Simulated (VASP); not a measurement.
OSZICAR of a VASP run on Sr (fcc):

File OSZICAR:
```
       N       E                     dE             d eps       ncg     rms          rms(c)
DAV:   1     0.369736412082E+02    0.36974E+02   -0.51615E+03   522   0.982E+02
DAV:   2    -0.313445958984E+00   -0.37287E+02   -0.36749E+02   595   0.173E+02
DAV:   3    -0.166380634489E+01   -0.13504E+01   -0.13422E+01   742   0.273E+01
DAV:   4    -0.171323273005E+01   -0.49426E-01   -0.49394E-01   725   0.470E+00
DAV:   5    -0.171369683277E+01   -0.46410E-03   -0.46402E-03   726   0.397E-01    0.143E+01
DAV:   6    -0.170351352806E+01    0.10183E-01   -0.59990E-03   884   0.865E-01    0.836E+00
DAV:   7    -0.169756395693E+01    0.59496E-02   -0.13114E-02   868   0.117E+00    0.161E-01
DAV:   8    -0.169763943170E+01   -0.75475E-04   -0.24036E-04   639   0.135E-01    0.500E-02
DAV:   9    -0.169765569810E+01   -0.16266E-04   -0.32495E-05   811   0.394E-02    0.174E-02
DAV:  10    -0.169765597016E+01   -0.27207E-06   -0.58855E-06   610   0.233E-02
   1 F= 0.81070169E+00 E0= 0.81074911E+00  d E =0.810702E+00
       N       E                     dE             d eps       ncg     rms          rms(c)
DAV:   1    -0.411063523858E+01   -0.24130E+01   -0.66880E+01   678   0.685E+01    0.174E+01
DAV:   2    -0.172616814762E+01    0.23845E+01   -0.38244E+00   645   0.168E+01    0.561E+00
DAV:   3    -0.126216718976E+01    0.46400E+00   -0.18677E+00   790   0.912E+00    0.348E+00
DAV:   4    -0.130807241617E+01   -0.45905E-01   -0.20615E-01   795   0.290E+00    0.189E+00
DAV:   5    -0.136414977989E+01   -0.56077E-01   -0.15581E-01   769   0.232E+00    0.592E-01
DAV:   6    -0.136408226082E+01    0.67519E-04   -0.40130E-03   911   0.535E-01    0.173E-01
DAV:   7    -0.136374300311E+01    0.33926E-03   -0.17815E-03   776   0.247E-01    0.118E-01
DAV:   8    -0.136374113899E+01    0.18641E-05   -0.58496E-05   852   0.485E-02    0.116E-02
DAV:   9    -0.136374096345E+01    0.17554E-06   -0.17790E-06   436   0.134E-02
   2 F= 0.71338612E+00 E0= 0.71456291E+00  d E =-.973156E-01
       N       E                     dE             d eps       ncg     rms          rms(c)
DAV:   1    -0.145688562103E+01   -0.93144E-01   -0.10023E+00   701   0.826E+00    0.218E+00
DAV:   2    -0.142195888162E+01    0.34927E-01   -0.76481E-02   655   0.247E+00    0.580E-01
DAV:   3    -0.141357196947E+01    0.83869E-02   -0.42280E-02   772   0.135E+00    0.531E-01
DAV:   4    -0.141497345227E+01   -0.14015E-02   -0.90741E-04   788   0.251E-01    0.263E-01
DAV:   5    -0.141579355983E+01   -0.82011E-03   -0.34500E-03   771   0.380E-01    0.485E-02
DAV:   6    -0.141578742438E+01    0.61354E-05   -0.22564E-05   746   0.277E-02    0.199E-02
DAV:   7    -0.141578482800E+01    0.25964E-05   -0.48748E-06   554   0.271E-02    0.505E-03
DAV:   8    -0.141578572089E+01   -0.89289E-06   -0.10895E-06   350   0.105E-02
   3 F= 0.71133044E+00 E0= 0.71266030E+00  d E =-.993712E-01
```

Question: Which electronic solver shows in the log?

Answer: It is blocked Davidson (ALGO = Normal, or the opening steps of other solvers). The INCAR had ALGO = Normal.

Question: Can the final energy be trusted as converged?

Answer: Self-consistency was reached. It stopped with EDIFF = 1E-6, NELM = 100, NSW = 40 and EDIFFG = -0.02 after 3 ionic steps (PBEsol GGA, plane waves, VASP's PBE PAW potentials (set 64)). Energy and stress use the plane-wave basis of the starting cell, so the energy at the final volume needs a fresh run in that cell. The F and E0 values on the ionic-step lines include the pressure–volume term, so F is an enthalpy (0.711 eV at the end), while the DAV lines give the energy without it (-1.416 eV).

The crystal is elemental Sr, set up in the fcc structure. This run relaxes it under an external pressure of 10 GPa. Symmetry was kept, so distortions that lower it aren't found.
